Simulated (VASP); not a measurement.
All values below come from PBE GGA, VASP's PBE PAW potentials (set 64) (plane waves; VASP).

Input for VASP

File KPOINTS:
```
Automatic mesh
0
Gamma
16 16 16
0 0 0
```

File POSCAR:
```
Rh
1
    0.0000000000     1.9035882198     1.9035882198
    1.9035882198     0.0000000000     1.9035882198
    1.9035882198     1.9035882198     0.0000000000
Rh
1
Direct
  0.0000000000   0.0000000000   0.0000000000
```

### INCAR
```
SYSTEM = Rh
PREC = Accurate; ENCUT = 500; LREAL = .FALSE.
LASPH = .TRUE.
EDIFF = 1E-6; NELM = 100; ALGO = Normal
LMAXMIX = 4
ISMEAR = 1; SIGMA = 0.1
GGA = PE
IBRION = 2; NSW = 40; ISIF = 3
EDIFFG = -0.02; PSTRESS = 50
LWAVE = .FALSE.; LCHARG = .FALSE.
```

POTCAR, in this order: Rh_pv (PBE.64 set). Program: vasp_std.

Q: What does the run give for the energy per atom (σ→0), pressure, band gap (on the k-mesh)?

A: 
```json
{
  "energy per atom (σ→0)": "-7254 meV/atom",
  "band gap (on the k-mesh)": "none (metal, semimetal or under 0.01 eV)",
  "pressure": "4.91 GPa"
}
```

### OSZICAR
```
...
DAV:   5    -0.775098288556E+01   -0.13294E-03   -0.13294E-03  3655   0.447E-01    0.101E+01
DAV:   6    -0.727382516209E+01    0.47716E+00   -0.11383E+00  3334   0.158E+01    0.353E+00
DAV:   7    -0.725733947858E+01    0.16486E-01   -0.22864E-02  3559   0.193E+00    0.169E+00
DAV:   8    -0.725385877158E+01    0.34807E-02   -0.36784E-03  3310   0.966E-01    0.191E-01
DAV:   9    -0.725372765704E+01    0.13111E-03   -0.12767E-04  3664   0.186E-01    0.168E-02
DAV:  10    -0.725373171138E+01   -0.40543E-05   -0.35084E-06  3467   0.270E-02    0.252E-03
DAV:  11    -0.725373168715E+01    0.24228E-07   -0.30817E-07  1898   0.820E-03
   1 F= -.68231967E+01 E0= -.68231085E+01  d E =-.682320E+01
```

The compound is Rh in the fcc structure. It was relaxed first under an external pressure of 5 GPa. With PSTRESS set, F and E0 in the last line of OSZICAR include the pressure–volume term, which the energy per atom above leaves out.
